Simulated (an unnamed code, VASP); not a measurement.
# Cross-check of H4C9 (armchair C ribbon N=9 H2 edges) between VASP and the unnamed code

One calculation is typed for both programs; each brings its own data sets. How far apart do they land? The cell is taken from a series of runs on this material, whose earlier steps may have relaxed, scaled, displaced or heated it; both programs get it as it stands.

Calculated with the unnamed code; plane waves, with VASP 6.6.1 beside it; PBE.

## (1) The structure

The cell holds 26 atoms: 18 C and 8 H. Cell: a = 17.981 Å, b = 8.760 Å, c = 4.301 Å, α = 90.0°, β = 90.0°, γ = 90.0°. Vacuum lies along a and b. The structure's axis is c.

## (2) the unnamed code: single point, PBE

The unnamed code runs on its default PAW (the set named soft_2) files.

A single point takes one fixed geometry, so differences don't come from the geometry; what else differs is listed under the comparison.

File input.yaml:

```yaml
crystal:
  lattice:
    - [17.981, 0.0, 0.0]
    - [0.0, 8.76, 0.0]
    - [0.0, 0.0, 4.301190032]
  atoms:
    - { symbol: C, position: [0.221075502, 0.5, 0.989100468] }
    - { symbol: C, position: [0.36286923, 0.5, 0.998769312] }
    - { symbol: C, position: [0.5, 0.5, 0.001315477] }
    - { symbol: C, position: [0.63713077, 0.5, 0.998769312] }
    - { symbol: C, position: [0.778924498, 0.5, 0.989100468] }
    - { symbol: C, position: [0.221075502, 0.5, 0.344232866] }
    - { symbol: C, position: [0.36286923, 0.5, 0.334564022] }
    - { symbol: C, position: [0.5, 0.5, 0.332017856] }
    - { symbol: C, position: [0.63713077, 0.5, 0.334564022] }
    - { symbol: C, position: [0.778924498, 0.5, 0.344232866] }
    - { symbol: H, position: [0.189060182, 0.599147136, 0.427835106] }
    - { symbol: H, position: [0.189060182, 0.400852864, 0.427835106] }
    - { symbol: H, position: [0.810939818, 0.599147136, 0.427835106] }
    - { symbol: H, position: [0.810939818, 0.400852864, 0.427835106] }
    - { symbol: C, position: [0.295270406, 0.5, 0.505083069] }
    - { symbol: C, position: [0.43125806, 0.5, 0.499914847] }
    - { symbol: C, position: [0.56874194, 0.5, 0.499914847] }
    - { symbol: C, position: [0.704729594, 0.5, 0.505083069] }
    - { symbol: C, position: [0.295270406, 0.5, 0.828250265] }
    - { symbol: C, position: [0.43125806, 0.5, 0.833418486] }
    - { symbol: C, position: [0.56874194, 0.5, 0.833418486] }
    - { symbol: C, position: [0.704729594, 0.5, 0.828250265] }
    - { symbol: H, position: [0.189060182, 0.599147136, 0.905498227] }
    - { symbol: H, position: [0.189060182, 0.400852864, 0.905498227] }
    - { symbol: H, position: [0.810939818, 0.599147136, 0.905498227] }
    - { symbol: H, position: [0.810939818, 0.400852864, 0.905498227] }
kpoints:
  mp_grid: { grid: [1, 1, 19] }
scf:
  occupations: { method: fermi_dirac, width: 0.05 }
hamiltonian:
  xc: pbe
output:
  transmission:
    e_range: [-1.5, 1.5]
    de: 0.035
    kmesh: [1, 1]
    reduced_basis: true
    leads: [[0, 0]]
```

On the command line:

```bash
$ dft run input.yaml --threads 16 --pin off --max-ram 61440MiB --backend cuda --events-out ev --progress --plain --runs-dir out --max-vram 78GiB
```

Numbers of over 12 decimals in the logs are rounded to 6 here.

The log of the run:

```text
Engine: dft, aarch64-unknown-linux-gnu
Pseudopotentials: kind: paw
Pseudopotential: C, paw, valence charge 4, recommended cutoff 420 eV (normal), C.paw
Pseudopotential: H, paw, valence charge 1, recommended cutoff 420 eV (normal), H.paw
Functional definition: PBE
  parameter kappa = 0.804
  parameter beta = 0.066725
  exchange = pbe_x(kappa = kappa, mu = beta*pi^2/3)
  correlation = pbe_c(beta = beta)
device memory: the entry about to start is reckoned to put 16.6 GiB on a device that reports 153.7 GiB free (of which the cap on the GPU budget leaves the run 78.0 GiB)
GPU FFT provider: cuFFT
GPU libraries: cuBLAS 13.8.1, cuFFT 12.4.0, cuSOLVER 12.3.2
GPU matrix products: emulated (plane waves: as basis.precision tells), large ones in fixed point in workspaces of 1.00 GiB
Crystal: 26 atoms, lattice volume = 677.496 Å³
Basis set: ecut = 420 eV, 13267 PW (Γ)
Bands: 66, of which v1, the nominal top of the filled ones, is band 40 counted from 1 (39 counted from 0)
Symmetry: 8 space group operations
Space group: Pmmm (ITA 47), of the structure as read, at distance tolerance 8.8e-5 Å
k-points: 10 of 19
Non-local potential: C, projectors of the file, l = 0: 2, l = 1: 2, l = 2: 1
Non-local potential: H, projectors of the file, l = 0: 2, l = 1: 1
PAW form: soft (Blöchl's): semilocal exchange-correlation on the pseudo side does not see the compensation charge
PAW one-centre angular grid: C, 110 points (default); XC on 64 Gauss nodes
PAW one-centre angular grid: H, 110 points (default); XC on 64 Gauss nodes
Initial density: superposition of atomic densities (neutral atoms: chi_scale 0, normalization atom), corrected by the library's trained network
Initial wavefunctions: pseudopotential atomic-orbital guess
GPU buffer pool allocated for 225000 grid points (all kernels)
GPU transforms: local potential and band sums: pruned to the plane-wave sphere, on 125×60×30
Functional: x = pbe(κ = 0.804, μ = 0.219515), c = pbe(β = 0.066725)
SCF iter   1: F=—  HF=-4644.560109 eV  |F-HF|=—  |Δ(HF+E_count)|=         —  Δρ=3.17e-3  dr2=2.35e-1  ethr=1.77e-3  ⟨swp⟩=8.5  Hψ=3714  notcnv=0  defer=142
preconditioner: auto → Resta (q_TF=auto, 1.911 Å⁻¹)  ε∞=1.8  [insulator: Δε(μ)=1.472 eV  Ē_g=14.236 eV  σ=0.050 eV  W_gap=1.00  n_scr=80 (ndim 8)  ℏωp=12.8 eV  f_vac=0.647  D(μ)=0.00/eV (n_scr^D=0)  ε∞_Penn≈1.8  vacuum switching on, ρ_ref=1.5e-2 e/Å³]
SCF iter   2: F=—  HF=-4644.491631 eV  |F-HF|=—  |Δ(HF+E_count)|=   6.85e-2  Δρ=2.02e-3  dr2=3.73e-2  ethr=2.94e-4  ⟨swp⟩=2.6  Hψ=1010  notcnv=0  defer=188
SCF iter   3: F=—  HF=-4644.488119 eV  |F-HF|=—  |Δ(HF+E_count)|=   3.51e-3  Δρ=9.59e-4  dr2=1.26e-2  ethr=4.66e-5  ⟨swp⟩=2.0  Hψ=824  notcnv=0  defer=188
SCF iter   4: F=—  HF=-4644.487809 eV  |F-HF|=—  |Δ(HF+E_count)|=   3.10e-4  Δρ=4.21e-4  dr2=2.56e-3  ethr=1.58e-5  ⟨swp⟩=2.0  Hψ=820  notcnv=0  defer=188
SCF iter   5: F=—  HF=-4644.487813 eV  |F-HF|=—  |Δ(HF+E_count)|=   3.81e-6  Δρ=1.14e-4  dr2=1.05e-4  ethr=3.21e-6  ⟨swp⟩=2.1  Hψ=751  notcnv=0  defer=188
SCF iter   6: F=—  HF=-4644.488013 eV  |F-HF|=—  |Δ(HF+E_count)|=   2.00e-4  Δρ=3.80e-5  dr2=9.65e-6  ethr=1.31e-7  ⟨swp⟩=2.0  Hψ=858  notcnv=0  defer=188
SCF iter   7: F=—  HF=-4644.487680 eV  |F-HF|=—  |Δ(HF+E_count)|=   3.33e-4  Δρ=1.23e-5  dr2=6.69e-7  ethr=1.21e-8  ⟨swp⟩=2.0  Hψ=956  notcnv=0  defer=188
SCF iter   8: F=-4644.487681 eV  HF=-4644.487681 eV  |F-HF|=1.12e-8  |Δ(HF+E_count)|=   7.43e-7  Δρ=3.61e-6  dr2=6.69e-8  ethr=1.25e-10  ⟨swp⟩=27.2  Hψ=5322  notcnv=0
SCF 1 converged in 8 iterations: F = -4644.487681 eV  dr2 = 6.69e-8
  greatest PAW one-centre occupation: 0.670 electrons in one spin orbital (limit 2), on the C atom at site 7 (counted from 0), in its partial waves of l = 0
transmission: 6 of 6 steps passed
device memory: the entry about to start is reckoned to put 11.6 GiB on a device that reports 132.8 GiB free (of which the cap on the GPU budget leaves the run 78.0 GiB)
Second SCF, for the conductance: iteration 1, dr2 8.270e-8 eV
Second SCF, for the conductance: iteration 2, dr2 1.254e-8 eV
Second SCF, for the conductance: iteration 3, dr2 3.092e-9 eV
transmission: 6 of 6 steps passed
SCF converged after 8 iterations
Free energy (F): -4644.487681 eV
Harris-Foulkes:  -4644.487681 eV  (|F-HF|=1.12e-8)
Internal energy: -4644.487681 eV  (E = F + TS)
E sigma→0 (E₀):  -4644.487681 eV
Entropy (-TS):   -0.000000 eV (-0.000 meV/atom)
Fermi energy:    -0.645223 eV
--- Per-component energies (eV) ---
  E_band       = -772.504924
  E_kinetic    = 1748.350548
  E_local      = -15595.858776  (includes V_loc(G=0)·N_el)
  E_nonlocal   = 502.462764
  E_hartree    = 6931.914795
  E_xc         = -936.751360
  E_vxc        = -1163.438370  (∫ρ·V_xc dr)
  E_paw        = -1792.493505  (= ΣΔE_a)
  E_vpaw       = -127.832498  (= ΣTr[D̂ρ^β])
  E_aug_tail   = -0.010838  (compensation charges beyond the density's cutoff)
  E_ewald      = 4497.898692
  E_smearing   = -0.000000  (= −TS)
  E_closure    = -0.000000  (closes the sum)
  Σ components = -4644.487681   (vs F -4644.487681, Δ=0.00e0)
--- Band table (eV; the first three rows and the last of 10) ---
  k-point 0: bands = [... 36 lower, -3.2868, -2.7095, -1.6544, -1.3722, 0.0926, 0.1615, 0.8085, 1.2371, ... 22 higher]
  k-point 1: bands = [... 36 lower, -3.2725, -2.8158, -1.7946, -1.4310, 0.1436, 0.3118, 0.9373, 1.2584, ... 22 higher]
  k-point 2: bands = [... 36 lower, -3.2324, -3.0957, -2.1242, -1.5886, 0.2788, 0.6711, 1.2837, 1.3223, ... 22 higher]
  k-point 9: bands = [... 36 lower, -4.8775, -3.8973, -3.4504, -2.7699, 1.1098, 2.0647, 2.4052, 2.9250, ... 22 higher]
--- Transmission ---
  basis      : 1377 plane waves across, 6 finite elements along
  points     : 1, standing for a mesh of 1 x 1
  on the GPU : 1 of these points
  filling    : by a second SCF (3 iterations) under fermi_dirac of width 0.025852 eV on a mesh of 1 x 1 x 32, whose Fermi level is -0.641220 eV
  energies   : 86 from -1.500000 to 1.475000 eV about the Fermi level, 0.035000 eV apart; the leads are filled to 0.000000 eV, and channels, transmission and decay are at 0.005000 eV
  crystal 0  : C18H8, at the sites [0, 0], period 4.3012 Å: whole cells are its period
    offset         : up to 0.0000 Å between an atom of the period and one for which it stands
    filled         : 0.8 meV over the level at which it is neutral
    channels       : 0.000000e0 a spin
    conductance    : 5.0819e1 S/m² at 300 K; may be off by some 0.0 % by where its bands' edges are placed, 0.0 % from the distance to neutral
    slowest decay  : 0.1288 /Å at (0.0000, 0.0000)
```

Elapsed: 5.1 min, on 1 × NVIDIA GB200 (shared by up to 2 runs) with 16 threads of Arm Neoverse V2, shared host; peak memory 20 GiB.

Reading the cycles: dr2 is the Hartree energy of the density residual (eV), the measure of convergence; HF is the Harris–Foulkes estimate of the energy, which meets the free energy F at convergence.

(Part 1 of 2 ends here.)

[Lines on the potential files, build, host, timing and source positions are cut from VASP's logs without a mark.]

[Logs are printed without paths, hosts, clocks, repeated set-up lines and the standing remarks that a program may print on its own settings, such as how far it seeks lower states.]

[Hosts, paths, dates, database ids (printed as entryN), source tags and the programs' standing remarks are cut or masked in the printed files.]

[VASP runs that did not converge can be left out without a line of their own.]
